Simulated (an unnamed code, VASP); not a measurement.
# Cross-check of CuF between VASP and the unnamed code, part 3 of 3

Aim: how closely do two programs agree when they are given the same cell, functional and k mesh? The cell is generated by rule, not measured, and may not be a known phase. The cell is taken from a series of runs on this material, whose earlier steps may have relaxed, scaled, displaced or heated it; both programs get it as it stands.

VASP 6.6.1 and the unnamed code.

So far: The structure; VASP: zone-centre phonons, PBEsol.

The structure was built from a prototype and need not be the compound's stable phase.

## (3) the unnamed code: zone-centre phonons, PBEsol

Level of this step: the unnamed code beside VASP: Kohn-Sham DFT, plane waves, PBEsol (unnamed code).

The unnamed code runs on its default PAW (the set named soft_2) files.

The same cell, functional and mesh now go to the unnamed code, which takes its cutoff from its data sets.

input.yaml

```yaml
crystal:
  lattice:
    - [1.4038059274, -2.4395381804, 0.0]
    - [1.4038059274, 2.4395381804, 0.0]
    - [0.0, 0.0, 6.9228464341]
  atoms:
    - { symbol: Cu, position: [0.0, 0.0, 0.0] }
    - { symbol: Cu, position: [0.0, 0.0, 0.5] }
    - { symbol: F, position: [0.8691439331, 0.1308560669, 0.25] }
    - { symbol: F, position: [0.1308560669, 0.8691439331, 0.75] }
kpoints:
  mp_grid: { grid: [12, 12, 6] }
hamiltonian:
  xc: pbesol
scf:
  occupations: { method: fixed }
output:
  eigenvalues: true
phonons:
  method: dfpt
  dielectric: true
  rigid_motions: translations
```

Command:

```sh
$ dft run input.yaml --threads 4 --pin off --max-ram 7168MiB --backend cpu --events-out ev --progress --plain --runs-dir out
```

Numbers of over 12 decimals in the logs are rounded to 6 here.

Log:

```text
Engine: dft, aarch64-unknown-linux-gnu
Pseudopotentials: kind: paw
Pseudopotential: Cu, paw, valence charge 19, recommended cutoff 420 eV (normal), Cu.paw
Pseudopotential: F, paw, valence charge 7, recommended cutoff 420 eV (normal), F.paw
Functional definition: PBEsol
  exchange = pbesol_x
  correlation = pbesol_c
Crystal: 4 atoms, lattice volume = 47.416 Å³
Basis set: ecut = 420 eV, 947 PW (Γ), exchange–correlation on 40×40×96 points (8 copies of the dense FFT grid, shifted against one another)
Bands: 32, of which v1, the nominal top of the filled ones, is band 26 counted from 1 (25 counted from 0)
Symmetry: 8 space group operations
k-points: 436 of 864 (irreducible under 1 space group operation, time reversal used)
Non-local potential: Cu, projectors of the file, l = 0: 3, l = 1: 2, l = 2: 3, l = 3: 1
Non-local potential: F, projectors of the file, l = 0: 2, l = 1: 2, l = 2: 1
PAW form: soft (Blöchl's): semilocal exchange-correlation on the pseudo side does not see the compensation charge
PAW frozen core: Cu, regenerated for the run's functional, and the local potential with it (the file was generated under x = pbe(κ = 0.804, μ = 0.219515), c = pbe(β = 0.066725))
PAW frozen core: F, regenerated for the run's functional, and the local potential with it (the file was generated under x = pbe(κ = 0.804, μ = 0.219515), c = pbe(β = 0.066725))
PAW one-centre angular grid: Cu, 590 points (default); XC on 64 Gauss nodes
PAW one-centre angular grid: F, 110 points (default); XC on 64 Gauss nodes
Initial density: superposition of atomic densities (neutral atoms: chi_scale 0, normalization atom), corrected by the library's trained network
Initial wavefunctions: pseudopotential atomic-orbital guess
Functional: x = pbesol(κ = 0.804, μ = 0.123457), c = pbesol(β = 0.046)
SCF iter   1: F=—  HF=-14776.541324 eV  |F-HF|=—  |Δ(HF+E_count)|=         —  Δρ=1.99e-2  dr2=1.14e-1  ethr=1.77e-3  ⟨swp⟩=4.6  Hψ=47467  notcnv=0  defer=1655
preconditioner: auto → Resta (q_TF=auto, 2.771 Å⁻¹)  ε∞=7.1  [insulator: Δε(μ)=0.347 eV  Ē_g=13.055 eV  n_scr=24 (ndim 8)  ℏωp=32.4 eV  f_vac=0.035  ε∞_Penn≈7.1]
SCF iter   2: F=—  HF=-14776.510495 eV  |F-HF|=—  |Δ(HF+E_count)|=   3.08e-2  Δρ=5.77e-3  dr2=8.02e-3  ethr=2.19e-4  ⟨swp⟩=2.1  Hψ=26107  notcnv=0  defer=1733
SCF iter   3: F=—  HF=-14776.508954 eV  |F-HF|=—  |Δ(HF+E_count)|=   1.54e-3  Δρ=4.65e-3  dr2=5.10e-3  ethr=1.54e-5  ⟨swp⟩=2.7  Hψ=25805  notcnv=0  defer=1744
SCF iter   4: F=—  HF=-14776.507994 eV  |F-HF|=—  |Δ(HF+E_count)|=   9.60e-4  Δρ=1.98e-3  dr2=9.74e-4  ethr=9.82e-6  ⟨swp⟩=2.1  Hψ=17727  notcnv=0  defer=1744
SCF iter   5: F=—  HF=-14776.507812 eV  |F-HF|=—  |Δ(HF+E_count)|=   1.82e-4  Δρ=4.31e-4  dr2=5.95e-5  ethr=1.87e-6  ⟨swp⟩=2.0  Hψ=18278  notcnv=0  defer=1552
SCF iter   6: F=—  HF=-14776.507801 eV  |F-HF|=—  |Δ(HF+E_count)|=   1.05e-5  Δρ=5.13e-5  dr2=1.40e-6  ethr=1.15e-7  ⟨swp⟩=2.2  Hψ=18975  notcnv=0  defer=764
SCF iter   7: F=—  HF=-14776.507804 eV  |F-HF|=—  |Δ(HF+E_count)|=   2.40e-6  Δρ=3.37e-5  dr2=3.42e-7  ethr=2.70e-9  ⟨swp⟩=2.3  Hψ=20315  notcnv=0  defer=764
SCF iter   8: F=—  HF=-14776.507804 eV  |F-HF|=—  |Δ(HF+E_count)|=   2.04e-8  Δρ=4.13e-6  dr2=6.32e-9  ethr=6.58e-10  ⟨swp⟩=2.3  Hψ=18421  notcnv=0  defer=764
SCF iter   9: F=—  HF=-14776.507804 eV  |F-HF|=—  |Δ(HF+E_count)|=   2.75e-9  Δρ=2.69e-6  dr2=2.49e-9  ethr=1.22e-11  ⟨swp⟩=2.5  Hψ=22466  notcnv=0  defer=764
SCF iter  10: F=-14776.507804 eV  HF=-14776.507804 eV  |F-HF|=1.27e-11  |Δ(HF+E_count)|=  5.22e-10  Δρ=4.30e-7  dr2=9.20e-11  ethr=1.00e-12  ⟨swp⟩=9.2  Hψ=85840  notcnv=0
SCF 1 converged in 10 iterations: F = -14776.507804 eV  dr2 = 9.20e-11
  greatest PAW one-centre occupation: 1.000 electrons in one spin orbital (limit 2), on the Cu atom at site 1 (counted from 0), in its partial waves of l = 0
NSCF: frozen V_eff on 28 k-points
DFPT response loops at Γ: preconditioner auto → Resta (q_TF=auto, 2.771 Å⁻¹)  ε∞=13.3 (no band partly filled); β = 1.00, the filter's whole step (`scf.mixing.beta` (0.50) is not read by the response loops at its default; to damp them type it under 1.00, their step now; it binds the ground state too); Broyden in place of MSR1
── the response to a field inside a basis, on 12×12×6 k-points: an SCF that follows is theirs, and a resumed run solves both again ──
Bands: 27, of which v1, the nominal top of the filled ones, is band 26 counted from 1 (25 counted from 0)
k-points: 126 of 864
Initial density: handed on by an earlier stage of this run
Initial wavefunctions: pseudopotential atomic-orbital guess (no wavefunctions were taken with the density)
Eigensolver: Dense (126 Hₖ)
SCF iter   1: F=—  HF=-14776.492217 eV  |F-HF|=—  |Δ(HF+E_count)|=         —  Δρ=6.13e-4  dr2=3.44e-5  ethr=1.00e-1
preconditioner: auto → Resta (q_TF=auto, 2.771 Å⁻¹)  ε∞=17.6  [insulator: Δε(μ)=0.414 eV  Ē_g=7.948 eV  n_scr=24 (ndim 8)  ℏωp=32.4 eV  f_vac=0.030  ε∞_Penn≈17.6]
SCF iter   2: F=—  HF=-14776.492222 eV  |F-HF|=—  |Δ(HF+E_count)|=   5.57e-6  Δρ=5.30e-4  dr2=7.70e-5  ethr=6.62e-8
SCF iter   3: F=—  HF=-14776.492224 eV  |F-HF|=—  |Δ(HF+E_count)|=   1.18e-6  Δρ=2.81e-4  dr2=1.25e-5  ethr=6.62e-8
SCF iter   4: F=—  HF=-14776.492214 eV  |F-HF|=—  |Δ(HF+E_count)|=   9.12e-6  Δρ=5.82e-5  dr2=1.20e-6  ethr=2.41e-8
SCF iter   5: F=—  HF=-14776.492214 eV  |F-HF|=—  |Δ(HF+E_count)|=   5.47e-8  Δρ=3.02e-5  dr2=1.84e-7  ethr=2.31e-9
SCF iter   6: F=-14776.492215 eV  HF=-14776.492215 eV  |F-HF|=1.80e-8  |Δ(HF+E_count)|=   2.09e-7  Δρ=8.10e-6  dr2=2.85e-8  ethr=3.53e-10
SCF 1 converged in 6 iterations: F = -14776.492215 eV  dr2 = 2.85e-8
DFPT response loops at Γ: preconditioner auto → Resta (q_TF=auto, 2.771 Å⁻¹)  ε∞=12.0 (no band partly filled); β = 1.00, the filter's whole step (`scf.mixing.beta` (0.50) is not read by the response loops at its default; to damp them type it under 1.00, their step now; it binds the ground state too); Broyden in place of MSR1
SCF converged after 10 iterations
Free energy (F): -14776.507804 eV
Harris-Foulkes:  -14776.507804 eV  (|F-HF|=1.27e-11)
Internal energy: -14776.507804 eV  (E = F + TS)
E sigma→0 (E₀):  -14776.507804 eV
Fermi energy:    9.117680 eV
--- Per-component energies (eV) ---
  E_band       = -996.882725
  E_kinetic    = 1008.417938
  E_local      = -10725.058526  (includes V_loc(G=0)·N_el)
  E_nonlocal   = 949.895508
  E_hartree    = 4625.784335
  E_xc         = -329.614038
  E_vxc        = -426.113684  (∫ρ·V_xc dr)
  E_paw        = -3653.859326  (= ΣΔE_a)
  E_vpaw       = -1055.596592  (= ΣTr[D̂ρ^β])
  E_aug_tail   = 0.004475  (compensation charges beyond the density's cutoff)
  E_ewald      = -6652.575459
  E_core_change = 0.497290  (= ΣΔE_core)
  E_smearing   = -0.000000  (= −TS)
  E_closure    = 0.000000  (closes the sum)
  Σ components = -14776.507804   (vs F -14776.507804, Δ=0.00e0)
--- Band table (eV; the first three rows and the last of 436) ---
  k-point 0: bands = [... 22 lower, 7.6510, 7.6649, 7.7394, 8.2442, 9.4556, 12.8957, 14.5417, 20.3030, ... 2 higher]
  k-point 1: bands = [... 22 lower, 7.6806, 7.6981, 7.7354, 8.2055, 9.6001, 12.4412, 15.0189, 19.4805, ... 2 higher]
  k-point 2: bands = [... 22 lower, 7.7231, 7.7304, 7.7989, 8.0977, 10.0501, 11.6128, 15.9392, 18.2234, ... 2 higher]
  k-point 435: bands = [... 22 lower, 8.0545, 8.0545, 8.5203, 8.5203, 12.4413, 12.4413, 15.5879, 15.5879, ... 2 higher]
--- Phonons (Γ-DFPT): 6 representative perturbations + reference, on 436 of 864 k-points (Σ response iterations 23) ---
  k mesh reduced under 1 symmetry operation, with k and −k counted as one. Each operation leaves every solved perturbation unchanged. A smaller set is not considered because the run solves the response to a homogeneous field
  ASR residual: 1.422e-4 → 0.000e0 eV/Å²; symmetrization residual: 2.283e-6 eV/Å²
  ASR residual per site (eV/Å²): 7.91e-5 7.91e-5 1.42e-4 1.42e-4
  Γ frequencies (cm⁻¹): 0.00 0.00 0.00 13.15 68.79 72.93 114.17 173.30 186.79 387.91 551.85 594.43
  ε∞ (high-frequency dielectric tensor):
        6.812911    -0.000000    -0.000000
       -0.000000     6.294105    -0.000000
       -0.000000    -0.000000     5.427482
  ε⁰ (static dielectric tensor: ions relaxed, cell fixed):
       13.842929    -0.000000     0.000000
       -0.000000     9.141521    -0.000000
        0.000000    -0.000000     7.077061
  ε⁰ − ε∞ (ionic part):
        7.030018    -0.000000     0.000000
       -0.000000     2.847416    -0.000000
        0.000000    -0.000000     1.649579
  softest optical mode at Γ: 13.15 cm⁻¹; the repairs (sum rule, projections) moved no ω² at Γ by more than (1.56 cm⁻¹)²
  Born effective charges Z* (e; rows j = field, columns β = displacement):
    site 0:
         0.80361   -0.00000    0.00000
        -0.00000    0.86949   -0.10955
         0.00000    0.26153    1.66655
    site 1:
         0.80361   -0.00000   -0.00000
        -0.00000    0.86949    0.10955
        -0.00000   -0.26153    1.66655
    site 2:
        -0.80361    0.00000    0.00000
         0.00000   -0.86949    0.00000
         0.00000    0.00000   -1.66655
    site 3:
        -0.80361    0.00000    0.00000
         0.00000   -0.86949    0.00000
         0.00000    0.00000   -1.66655
  Z* charge neutrality: 1.541e-3 e pre-enforcement
  solved inside a basis spanned on kpoints, on 12×12×6 k-points, its susceptibility summed on 16×16×6: ε∞ is read to err by 2.0e-2, Z* by 2.0e-2 e (field_mesh: kpoints solves on kpoints); Z* is corrected for what the basis lacks
  optical modes at Γ without the LO–TO term, one row a degenerate level:
      ω (cm⁻¹)  modes    IR ((D/Å)²/amu)
         13.15      1             0.0000
         68.79      1             0.0563
         72.93      1             0.0000
[...]
optical modes at Γ + LO–TO along q̂ = [1.0000, 0.0000, 0.0000]:
      ω (cm⁻¹)  modes    IR ((D/Å)²/amu)
[...]
optical modes at Γ + LO–TO along q̂ = [0.0000, 1.0000, 0.0000]:
      ω (cm⁻¹)  modes    IR ((D/Å)²/amu)
[...]
optical modes at Γ + LO–TO along q̂ = [0.0000, 0.0000, 1.0000]:
      ω (cm⁻¹)  modes    IR ((D/Å)²/amu)
[...]
71.54      1             0.0385
         72.93      1             0.0000
        114.17      1             2.0374
        173.30      1             1.7784
        186.79      1             0.0000
        387.91      1             0.6154
        551.85      1             0.0000
        652.68      1             8.7733
```

Wall time 3 min (4 threads of Arm Neoverse V2, shared host); peak memory 2.9 GiB.

Reading the cycles: dr2 is the Hartree energy of the density residual (eV), the measure of convergence; HF is the Harris–Foulkes estimate of the energy, which meets the free energy F at convergence.

## (4) Side by side

Known differences besides the potentials themselves: fixed occupations in the unnamed code, narrow Gaussian smearing in VASP; VASP's response is taken on the typed mesh, the unnamed code refines its own for the field response alone; VASP's data sets are picked here by the valence electrons of the unnamed code's; the cutoff is 420 eV in the unnamed code and 700 eV in VASP; the unnamed code makes its cores anew for this functional, VASP keeps those of its PBE data sets. Total energies have different zeros and are not compared.

The two programs side by side:

| quantity | unnamed code | VASP | difference |
| --- | --- | --- | --- |
| ε∞ xx | 6.81 | 6.82 | -0.09 % |
| ε∞ yy | 6.29 | 6.30 | -0.11 % |
| ε∞ zz | 5.43 | 5.44 | -0.30 % |
| Born charge of Cu1 (mean of the diagonal) (e) | 1.11 | 1.12 | 0.00 |
| Born charge of F3 (mean of the diagonal) (e) | -1.11 | -1.12 | 0.00 |
| optical mode 1 (imaginary, printed as negative) (cm⁻¹) | 13.2 | -10.2 | +23.4 |
| optical mode 2 (cm⁻¹) | 68.8 | 72.6 | -5.24 % |
| optical mode 3 (cm⁻¹) | 72.9 | 76.3 | -4.46 % |
| optical mode 4 (cm⁻¹) | 114.2 | 114.3 | -0.11 % |
| optical mode 5 (cm⁻¹) | 173.3 | 172.7 | +0.33 % |
| optical mode 6 (cm⁻¹) | 186.8 | 186.3 | +0.25 % |
| optical mode 7 (cm⁻¹) | 387.9 | 382.5 | +1.41 % |
| optical mode 8 (cm⁻¹) | 551.9 | 554.3 | -0.45 % |
| optical mode 9 (cm⁻¹) | 594.4 | 599.7 | -0.88 % |

Modes are paired by rising frequency, not by their patterns, so a pair may set unlike modes beside each other; they are those without the splitting of longitudinal modes.

## (5) Results

| Quantity | Value |
| --- | --- |
| r.m.s. difference of the optical zone-centre modes, each program's sorted by frequency (zone-centre phonons, PBEsol) | 8.4 cm⁻¹ |
| difference in optical mode 2 (zone-centre phonons, PBEsol) | -5.2 % |

The r.m.s. difference of the optical zone-centre modes, each program's sorted by frequency is 8.4 cm⁻¹ (zone-centre phonons, PBEsol). Among the rows given in per cent, the largest difference of the zone-centre phonons, PBEsol pair is in optical mode 2, -5.2 %. What causes the difference of the zone-centre phonons, PBEsol pair stays open here. Such differences can come from data sets, numerical settings and the points named under the comparisons, not from the functional's error against experiment.

[Lines on the potential files, build, host, timing and source positions are cut from VASP's logs without a mark.]

[Logs are printed without paths, hosts, clocks, repeated set-up lines and the standing remarks that a program may print on its own settings, such as how far it seeks lower states.]

[Hosts, paths, dates, database ids (printed as entryN), source tags and the programs' standing remarks are cut or masked in the printed files.]

[VASP runs that did not converge can be left out without a line of their own.]
